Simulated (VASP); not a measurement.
# A VASP study of SrSnP (PBEsol + D3(BJ)): structure first, properties next, part 3 of 6

What structure does SrSnP take at this level, and what are its properties? The start is a computed cell from the Materials Project.

VASP 6.6.1; PBEsol with D3(BJ); plane waves and PAW (Sr_sv, Sn_d, P).

Still holding for the runs below: The k-mesh is coarse for a metal.

So far. Step 2 (Full relaxation (PBEsol + D3(BJ))): It ends with a largest force of 0.010 eV/Å and a pressure of 0.00 GPa. Step 3 (Second relaxation): It ends with a largest force of 0.006 eV/Å and a pressure of 0.04 GPa. The relaxed cell has a = 4.261, c = 8.745 Å (conventional setting).

## 4. Density, ELF and potential (PBEsol + D3(BJ))

A single point on the relaxed cell gives a clean self-consistent state, with density, ELF and potential written out.

INCAR reads:

```
SYSTEM = SrSnP
PREC = Accurate
ENCUT = 400
EDIFF = 1E-06
NELM = 100
ISMEAR = 0
SIGMA = 0.05
LREAL = .FALSE.
ALGO = Normal
GGA = PS
IVDW = 12
NBANDS = 35
LORBIT = 11
LWAVE = .FALSE.
LCHARG = .TRUE.
ISIF = 2
LELF = .TRUE.
LVHAR = .TRUE.
```

POSCAR reads:

```
SrSnP
1.0
    4.2607008705      0.0000000000      0.0000000000
    0.0000000000      4.2607008705      0.0000000000
    0.0000000000      0.0000000000      8.7452042507
Sr Sn P
2 2 2
Direct
    0.0000000000      0.5000000000      0.6695562482
    0.5000000000      0.0000000000      0.3304437518
    0.5000000000      0.0000000000      0.9467962549
    0.0000000000      0.5000000000      0.0532037451
    0.0000000000      0.5000000000      0.3320272186
    0.5000000000      0.0000000000      0.6679727814
```

KPOINTS reads:

```
Automatic mesh
0
Gamma
5 5 3
0 0 0
```

The projector-augmented-wave data sets are Sr_sv, Sn_d and P (PBE family, release 64).

Launch:

```bash
> mpirun -np 4 vasp_std
```

The program printed:

```text
[banner, memory and clock lines left out]
running    4 mpi-ranks, on    1 nodes
 distrk:  each k-point on    4 cores,    1 groups
 distr:  one band on    1 cores,    4 groups

 POSCAR found type information on POSCAR SrSnP
 POSCAR found :  3 types and       6 ions
 [... a notice as in an earlier step ...]

 LDA part: xc-table for (Slater+PW92), standard interpolation
|                                                                             |
|           W    W    AA    RRRRR   N    N  II  N    N   GGGG   !!!           |
|           W    W   A  A   R    R  NN   N  II  NN   N  G    G  !!!           |
|           W    W  A    A  R    R  N N  N  II  N N  N  G       !!!           |
|           W WW W  AAAAAA  RRRRR   N  N N  II  N  N N  G  GGG   !            |
|           WW  WW  A    A  R   R   N   NN  II  N   NN  G    G                |
|           W    W  A    A  R    R  N    N  II  N    N   GGGG   !!!           |
|                                                                             |
|     The number of bands has been changed from the values supplied in        |
|     The orbitals not found in the WAVECAR file will be initialized with     |
|     random numbers, which is usually adequate. For correlated               |
|     calculations, however, you should redo the groundstate calculation.     |
|     I found NBANDS = 35. Now, NBANDS = 36.                                  |
|                                                                             |

 POSCAR, INCAR and KPOINTS ok, starting setup
 FFT: planning ... GRIDC
 FFT: planning ... GRID_SOFT
 FFT: planning ... GRID
 WAVECAR not read
 entering main loop
       N       E                     dE             d eps       ncg     rms          rms(c)
DAV:   1     0.525544202855E+03    0.52554E+03   -0.24056E+04   880   0.160E+03
DAV:   2     0.414749474810E+02   -0.48407E+03   -0.47248E+03   888   0.443E+02
DAV:   3    -0.263053444793E+02   -0.67780E+02   -0.66264E+02  1220   0.160E+02
DAV:   4    -0.296937537547E+02   -0.33884E+01   -0.33731E+01  1200   0.344E+01
DAV:   5    -0.298647571166E+02   -0.17100E+00   -0.17068E+00  1504   0.621E+00    0.301E+01
DAV:   6    -0.282167156754E+02    0.16480E+01   -0.47600E+00  1240   0.108E+01    0.183E+01
DAV:   7    -0.282555467526E+02   -0.38831E-01   -0.18539E+00   992   0.530E+00    0.336E+00
DAV:   8    -0.282098760631E+02    0.45671E-01   -0.44792E-01  1152   0.290E+00    0.117E+00
DAV:   9    -0.282105975874E+02   -0.72152E-03   -0.58582E-02   968   0.950E-01    0.300E-01
DAV:  10    -0.282107405732E+02   -0.14299E-03   -0.51220E-03  1292   0.357E-01    0.152E-01
DAV:  11    -0.282107907925E+02   -0.50219E-04   -0.49232E-04  1168   0.111E-01    0.620E-02
DAV:  12    -0.282108033812E+02   -0.12589E-04   -0.74867E-05  1324   0.429E-02    0.306E-02
DAV:  13    -0.282108053993E+02   -0.20181E-05   -0.18728E-05   936   0.199E-02    0.674E-03
DAV:  14    -0.282108051791E+02    0.22019E-06   -0.29241E-06   732   0.937E-03
   1 F= -.30351304E+02 E0= -.30350372E+02  d E =-.186437E-02
```

It took 6.6 s on 4 MPI ranks of Intel Xeon 6975P-C (Granite Rapids), shared host; peak memory 0.62 GiB; 24 s of CPU time.

From OUTCAR (step 4):

```text
  LATTYP: Found a simple tetragonal cell.
 ALAT       =     4.2607008705
 C/A-ratio  =     2.0525271584

 Found     12 irreducible k-points:

   k-points           NKPTS =     12   k-points in BZ     NKDIM =     12   number of bands    NBANDS=     36

   ENCUT  =  400.0 eV  29.40 Ry    5.42 a.u.   6.95  6.95 14.26*2*pi/ulx,y,z

   NELECT =      58.0000    total number of electrons

 E-fermi :   5.2004

 k-point     1 :       0.0000    0.0000    0.0000
  band No.  band energies     occupation
    ...
     26       3.6007      2.00000
     27       4.6185      2.00000
     28       4.6185      2.00000
     29       5.0421      1.99999
     30       5.0421      1.99999
     31       6.0074      0.00000
     32       7.0633      0.00000
     33       7.8554      0.00000
     34       8.7082      0.00000
     35       8.9658      0.00000
    ...

 k-point     2 :       0.2000    0.0000    0.0000
  band No.  band energies     occupation
    ...
     25       3.4309      2.00000
     26       3.7521      2.00000
     27       3.7572      2.00000
     28       4.1460      2.00000
     29       5.0007      2.00000
     30       5.3469      0.00003
     31       7.0440      0.00000
     32       7.7370      0.00000
     33       7.8287      0.00000
     34       8.5931      0.00000
    ...

 Edisp (eV)   -2.14050

  Total       0.03191     0.03191     0.04618     0.00000     0.00000     0.00000
  in kB       0.32202     0.32202     0.46608     0.00000     0.00000     0.00000
  external pressure =        0.37 kB  Pullay stress =        0.00 kB

  energy-cutoff  :      400.00
  volume of cell :      158.76
      direct lattice vectors                 reciprocal lattice vectors
     4.260700871  0.000000000  0.000000000     0.234703170  0.000000000  0.000000000
     0.000000000  4.260700871  0.000000000     0.000000000  0.234703170  0.000000000
     0.000000000  0.000000000  8.745204251     0.000000000  0.000000000  0.114348387

 POSITION                                       TOTAL-FORCE (eV/Angst)
 -----------------------------------------------------------------------------------
      0.00000      2.13035      5.85541        -0.000000      0.000000      0.002298
      2.13035      0.00000      2.88980        -0.000000     -0.000000     -0.002298
      2.13035      0.00000      8.27993         0.000000     -0.000000     -0.005269
      0.00000      2.13035      0.46528        -0.000000     -0.000000      0.005269
      0.00000      2.13035      2.90365        -0.000000      0.000000     -0.002528
      2.13035      0.00000      5.84156         0.000000      0.000000      0.002528
 -----------------------------------------------------------------------------------
    total drift:                                0.000000      0.000000     -0.000000

  FREE ENERGIE OF THE ION-ELECTRON SYSTEM (eV)
  ---------------------------------------------------
  free  energy   TOTEN  =       -30.3513044762 eV

  energy  without entropy=      -30.3494401040  energy(sigma->0) =      -30.35037229

[... 5 parts as in an earlier step ...]

[... 6 further parts left out ...]
```

Numbers from this step:

| Quantity | Value |
| --- | --- |
| SCF cycles | 14 |
| bands | 36 |
| pressure | 0.03700 GPa |

Valence electrons inside each PAW sphere by angular momentum. Sphere charges, by row:

| atom | s (e) | p (e) | d (e) | tot (e) |
| --- | --- | --- | --- | --- |
| Sr1 | 2.015 | 5.752 | 0.255 | 8.022 |
| Sr2 | 2.015 | 5.752 | 0.255 | 8.022 |
| Sn3 | 1.202 | 1.104 | 9.99 | 12.29 |
| Sn4 | 1.202 | 1.104 | 9.99 | 12.29 |
| P5 | 1.041 | 1.497 | 0 | 2.538 |
| P6 | 1.041 | 1.497 | 0 | 2.538 |

Electrostatic potential energy in the ac plane at fractional y = 0.000, with atoms of Sr and Sn and P within 0.2 Å of it. With pseudopotentials it is smooth inside the atoms' cores, unlike the true potential.

Ten even steps from '0' (-83 eV) to '9' (3 eV), each cell a mean:
```
99986100037999
99986100037999
99997411258999
99999866789999
99999988999999
99999877799999
99998521379999
99998300058999
99998410169999
99999754689999
99999998999999
99999999999999
99999998999999
99998887889999
99998777778999
99988766678999
99988766678999
99998777788999
99999888889999
99999999999999
99999999999999
99999999999999
99999866789999
99997411258999
```
Columns run along a (4.3 Å; values clipped at the 3rd and 97th percentile), rows up along c (8.7 Å). Atoms in or near the plane, at fractional coordinates: Sr at (0.50, 0.33), Sn at (0.50, 0.95), P at (0.50, 0.67).

ELF in the ac plane at fractional y = 0.000, with atoms of Sr and Sn and P within 0.2 Å of it. It is the smooth field of the valence electrons, not physical close to the nuclei.

Ten even steps from '_' (0.03) to '@' (0.88), each cell a mean:
```
....--====::__....--==--::..
__..----==::__..__--==--::..
__..::------::::::==----::__
____::----==========----..__
__..--==************++==::__
__..==**%%%%%%%%%%%%##**--..
__::**%%@@%%++==**%%@@%%++..
..--##@@@@##--..++@@@@@@++::
..--##@@@@@@**==##@@@@@@++::
__::**%%@@@@%%%%@@@@@@%%==..
__..==**%%%%%%%%%%%%##++::..
____..::::----------::..____
__________..::::..__________
________--**%%%%%%++::______
______::##@@%%%%@@%%++______
______--%%%%##**##@@##..____
______--%%@@##**%%@@**..____
______..**@@@@@@@@%%==______
________..++####**--________
____________......__________
______..::::::::::::....____
____..--++++++++++++==::..__
....--==++++++++++++++==::..
....--======--::--======::..
```
Columns run along a (4.3 Å), rows up along c (8.7 Å). Atoms in or near the plane, at fractional coordinates: Sr at (0.50, 0.33), Sn at (0.50, 0.95), P at (0.50, 0.67).

Valence density in the ac plane at fractional y = 0.000, with atoms of Sr and Sn and P within 0.2 Å of it. It is the smooth field of the valence electrons, not physical close to the nuclei.

Ten steps, logarithmic in the rise over the least value, from '_' (0 e/Å³) to '@' (10 e/Å³), each cell a mean:
```
::::----++%%@@@@@@##==--::::
::::::--++%%@@@@@@##==--::::
::::::--==**##%%##++----::::
::::::----==++++====--::::::
::::::------======----::::::
::::::----==========----::::
::::::--==============--::::
::::----====--__--====--::::
::::----======--======--::::
::::::----==========----::::
::::::::----====------::::::
::::::::::--------::::::::::
::::::::::--------::::::::::
::::::::--==++++++==--::::::
::::::--==**####**++==::::::
::::::--++**######**==--::::
::::::--++**######**==--::::
::::::--==++******++--::::::
::::::::::--======--::::::::
::::::::::::----::::::::::::
::::::::::::::::::::::::::::
::::::::::----------::::::::
::::::----==++++==----::::::
::::::--==**##%%##++----::::
```
Columns run along a (4.3 Å), rows up along c (8.7 Å). Atoms in or near the plane, at fractional coordinates: Sr at (0.50, 0.33), Sn at (0.50, 0.95), P at (0.50, 0.67).

In this run the pressure is 0.04 GPa, small enough to go on.

## 5. Bands along the symmetry lines (PBEsol + D3(BJ))

The mesh alone shows little of the dispersion and can miss band extrema, so KPOINTS_OPT adds a path through the symmetry points after the self-consistent cycle.

INCAR reads:

```
SYSTEM = SrSnP
PREC = Accurate
ENCUT = 400
EDIFF = 1E-06
NELM = 100
ISMEAR = 0
SIGMA = 0.05
LREAL = .FALSE.
ALGO = Normal
GGA = PS
IVDW = 12
NBANDS = 45
LORBIT = 11
LWAVE = .FALSE.
LCHARG = .FALSE.
KPAR = 4
```

POSCAR is that of step 4.

KPOINTS is that of step 4.

KPOINTS_OPT reads:

```
Line mode
16
Line-mode
Reciprocal
  0.00000000   0.00000000   0.00000000 GAMMA
  0.00000000   0.50000000   0.00000000 X

  0.00000000   0.50000000   0.00000000 X
  0.50000000   0.50000000   0.00000000 M

  0.50000000   0.50000000   0.00000000 M
  0.00000000   0.00000000   0.00000000 GAMMA

  0.00000000   0.00000000   0.00000000 GAMMA
  0.00000000   0.00000000   0.50000000 Z

  0.00000000   0.00000000   0.50000000 Z
  0.00000000   0.50000000   0.50000000 R

  0.00000000   0.50000000   0.50000000 R
  0.50000000   0.50000000   0.50000000 A

  0.50000000   0.50000000   0.50000000 A
  0.00000000   0.00000000   0.50000000 Z

  0.00000000   0.50000000   0.00000000 X
  0.00000000   0.50000000   0.50000000 R

  0.50000000   0.50000000   0.00000000 M
  0.50000000   0.50000000   0.50000000 A
```

Launch:

```bash
> mpirun -np 4 vasp_std
```

The program printed:

```text
[... set-up lines as in an earlier step ...]
 entering main loop
       N       E                     dE             d eps       ncg     rms          rms(c)
DAV:   1     0.515660562838E+03    0.51566E+03   -0.22633E+04  1130   0.128E+03
DAV:   2     0.446799344791E+02   -0.47098E+03   -0.44509E+03  1112   0.397E+02
DAV:   3    -0.258096888366E+02   -0.70490E+02   -0.68992E+02  1493   0.137E+02
DAV:   4    -0.296845768725E+02   -0.38749E+01   -0.38408E+01  1520   0.309E+01
DAV:   5    -0.298655366795E+02   -0.18096E+00   -0.18074E+00  1808   0.568E+00    0.300E+01
DAV:   6    -0.282274308310E+02    0.16381E+01   -0.33112E+00  1524   0.867E+00    0.181E+01
DAV:   7    -0.282524541209E+02   -0.25023E-01   -0.15306E+00  1376   0.419E+00    0.323E+00
DAV:   8    -0.282114490990E+02    0.41005E-01   -0.36282E-01  1413   0.229E+00    0.969E-01
DAV:   9    -0.282107277820E+02    0.72132E-03   -0.50067E-02  1344   0.759E-01    0.307E-01
DAV:  10    -0.282107269841E+02    0.79793E-06   -0.51493E-03  1614   0.311E-01    0.153E-01
DAV:  11    -0.282108033968E+02   -0.76413E-04   -0.57609E-04  1435   0.920E-02    0.580E-02
DAV:  12    -0.282108035563E+02   -0.15947E-06   -0.11051E-04  1662   0.452E-02    0.269E-02
DAV:  13    -0.282108054257E+02   -0.18694E-05   -0.26560E-05  1193   0.188E-02    0.407E-03
DAV:  14    -0.282108053229E+02    0.10282E-06   -0.25684E-06  1091   0.704E-03
   1 F= -.30351305E+02 E0= -.30350372E+02  d E =-.186436E-02
 Start KPOINTS_OPT (optional k-point list driver)
k-point batch [1-12\144]
       N       E                     dE             ncg
DAV:   1    -0.283587556917E+03   -0.47447E+04     1137
DAV:   2    -0.586276964085E+04   -0.55792E+04     1088
DAV:   3    -0.670789998610E+04   -0.84513E+03     1429
DAV:   4    -0.675969293384E+04   -0.51793E+02     1507
DAV:   5    -0.676261237502E+04   -0.29194E+01     1807
DAV:   6    -0.676267137948E+04   -0.59004E-01     1550
DAV:   7    -0.676267342862E+04   -0.20491E-02     1575
DAV:   8    -0.676267351262E+04   -0.84003E-04     1579
DAV:   9    -0.676267351595E+04   -0.33272E-05      981
DAV:  10    -0.676267351617E+04   -0.22660E-06      987
[...]
k-point batch [133-144\144]
       N       E                     dE             ncg
DAV:   1    -0.465878602019E+03   -0.20470E+05     1191
DAV:   2    -0.601796822627E+04   -0.55521E+04     1096
DAV:   3    -0.682579720299E+04   -0.80783E+03     1510
DAV:   4    -0.686440299557E+04   -0.38606E+02     1432
DAV:   5    -0.686660284763E+04   -0.21999E+01     1702
DAV:   6    -0.686663447413E+04   -0.31627E-01     1496
DAV:   7    -0.686663545989E+04   -0.98576E-03     1649
DAV:   8    -0.686663548164E+04   -0.21746E-04     1488
DAV:   9    -0.686663548232E+04   -0.68142E-06      947
```

Run time: 64 s. Hardware: 4 MPI ranks; peak memory 1.1 GiB; 4.2 min of CPU time.

Parts of OUTCAR (step 5):

```text
   k-points           NKPTS =     12   k-points in BZ     NKDIM =     12   number of bands    NBANDS=     45

   NELECT =      58.0000    total number of electrons

 E-fermi :   5.2004

 k-point     1 :       0.0000    0.0000    0.0000
  band No.  band energies     occupation
    ...
     26       3.6007      2.00000
     27       4.6185      2.00000
     28       4.6185      2.00000
     29       5.0421      1.99999
     30       5.0421      1.99999
     31       6.0074      0.00000
     32       7.0633      0.00000
     33       7.8554      0.00000
     34       8.7082      0.00000
     35       8.9659      0.00000
    ...

 Edisp (eV)   -2.14050

  Total       0.03106     0.03106     0.04631     0.00000     0.00000    -0.00000
  in kB       0.31342     0.31342     0.46739     0.00000     0.00000    -0.00000
  external pressure =        0.36 kB  Pullay stress =        0.00 kB

 POSITION                                       TOTAL-FORCE (eV/Angst)
 -----------------------------------------------------------------------------------
      0.00000      2.13035      5.85541         0.000000     -0.000000      0.002481
      2.13035      0.00000      2.88980         0.000000     -0.000000     -0.002481
      2.13035      0.00000      8.27993         0.000000     -0.000000     -0.005523
      0.00000      2.13035      0.46528        -0.000000     -0.000000      0.005523
      0.00000      2.13035      2.90365         0.000000      0.000000     -0.002843
      2.13035      0.00000      5.84156         0.000000     -0.000000      0.002843
 -----------------------------------------------------------------------------------
    total drift:                                0.000000      0.000000     -0.000000

  FREE ENERGIE OF THE ION-ELECTRON SYSTEM (eV)
  ---------------------------------------------------
  free  energy   TOTEN  =       -30.3513046200 eV

  energy  without entropy=      -30.3494402624  energy(sigma->0) =      -30.35037244

[... 9 parts as in an earlier step ...]

[... 7 further parts left out ...]
```

Spin-orbit coupling is off here; with elements this heavy it splits and shifts levels by tenths of an eV or more.

This step gave:

| Property | Result |
| --- | --- |
| bands | 45 |
| pressure | 0.03647 GPa |

Electronic bands along the path, in eV, zero at the Fermi level; # counts the bands kept:

| point | #6 | #7 | #8 | #9 | #10 | #11 | #12 | #13 |
| --- | --- | --- | --- | --- | --- | --- | --- | --- |
| Γ | -1.60 | -0.58 | -0.58 | -0.16 | -0.16 | 0.81 | 1.86 | 2.65 |
| 0.53 of the way | -1.77 | -1.74 | -1.29 | -0.08 | 0.44 | 2.17 | 2.71 | 2.77 |
| X | -2.18 | -1.80 | -1.80 | 1.26 | 1.26 | 1.38 | 1.38 | 2.78 |
| 0.53 of the way | -2.40 | -1.83 | -1.83 | -1.35 | -1.35 | 2.48 | 2.48 | 3.23 |
| M | -2.54 | -1.69 | -1.69 | -1.68 | -1.68 | 2.49 | 2.49 | 2.77 |
| 0.47 of the way | -2.02 | -1.73 | -1.42 | -1.32 | 0.18 | 2.37 | 3.09 | 3.31 |
| Γ | -1.60 | -0.58 | -0.58 | -0.16 | -0.16 | 0.81 | 1.86 | 2.65 |
| 0.47 of the way | -1.45 | -0.74 | -0.74 | 0.14 | 0.14 | 0.86 | 1.59 | 1.73 |
| Z | -1.27 | -0.85 | -0.85 | 0.46 | 0.46 | 0.54 | 0.93 | 1.56 |
| 0.53 of the way | -1.87 | -1.78 | -1.41 | 0.25 | 0.75 | 1.13 | 2.32 | 2.55 |
| R | -2.78 | -1.82 | -1.82 | 1.43 | 1.43 | 1.86 | 1.86 | 2.22 |
| 0.47 of the way | -2.48 | -2.12 | -2.12 | -0.53 | -0.53 | 1.62 | 1.62 | 2.32 |
| A | -2.13 | -1.92 | -1.92 | -0.67 | -0.67 | 0.59 | 0.59 | 2.21 |
| 0.53 of the way | -2.15 | -2.11 | -1.76 | -0.31 | 1.19 | 1.36 | 1.50 | 2.92 |
| Z | -1.27 | -0.85 | -0.85 | 0.46 | 0.46 | 0.54 | 0.93 | 1.56 |
| jump to X | -2.18 | -1.80 | -1.80 | 1.26 | 1.26 | 1.38 | 1.38 | 2.78 |
| 0.53 of the way | -2.41 | -1.82 | -1.82 | 1.35 | 1.35 | 1.60 | 1.60 | 2.47 |
| R | -2.78 | -1.82 | -1.82 | 1.43 | 1.43 | 1.86 | 1.86 | 2.22 |
| jump to M | -2.54 | -1.69 | -1.69 | -1.68 | -1.68 | 2.49 | 2.49 | 2.77 |
| 0.47 of the way | -2.28 | -2.01 | -2.01 | -1.17 | -1.17 | 1.39 | 1.39 | 2.98 |
| A | -2.13 | -1.92 | -1.92 | -0.67 | -0.67 | 0.59 | 0.59 | 2.21 |

Of the projections kept (Sr, Sn, P), the largest for each band there; the rest of the weight can lie on other orbitals:

| point | #6 | #7 | #8 | #9 | #10 | #11 | #12 | #13 |
| --- | --- | --- | --- | --- | --- | --- | --- | --- |
| Γ | Sn 0.87 | P 0.82 | P 0.82 | P 0.56 | P 0.56 | Sr 0.93 | Sr 0.99 | P 0.63 |
| X | P 0.57 | P 0.65 | P 0.65 | Sn 0.86 | Sn 0.86 | Sn 0.78 | Sn 0.78 | Sn 0.55 |
| M | Sn 0.49 | P 0.67 | P 0.67 | P 0.64 | P 0.64 | Sr 0.69 | Sr 0.69 | Sn 0.37 |
| Γ | Sn 0.87 | P 0.82 | P 0.82 | P 0.56 | P 0.56 | Sr 0.93 | Sr 0.99 | P 0.63 |
| Z | Sn 0.87 | P 0.82 | P 0.82 | P 0.64 | P 0.64 | P 0.41 | Sr 0.99 | Sr 0.84 |
| R | P 0.48 | P 0.65 | P 0.65 | Sn 0.89 | Sn 0.89 | Sn 0.40 | Sn 0.40 | Sn 0.88 |

There is no gap at this level.

(Continued in part 4 of 6.)

[Lines on the potential files, build, host, timing and source positions are cut from VASP's logs without a mark.]

[Logs are printed without paths, hosts, clocks, repeated set-up lines and the standing remarks that a program may print on its own settings, such as how far it seeks lower states.]

[Hosts, paths, dates, database ids (printed as entryN), source tags and the programs' standing remarks are cut or masked in the printed files.]

[A measured line is paired with the nearest computed mode of its activity, which favours agreement.]

[In band tables of VASP the shares of atoms and orbitals are scaled to a sum of 1 inside the atoms' spheres.]
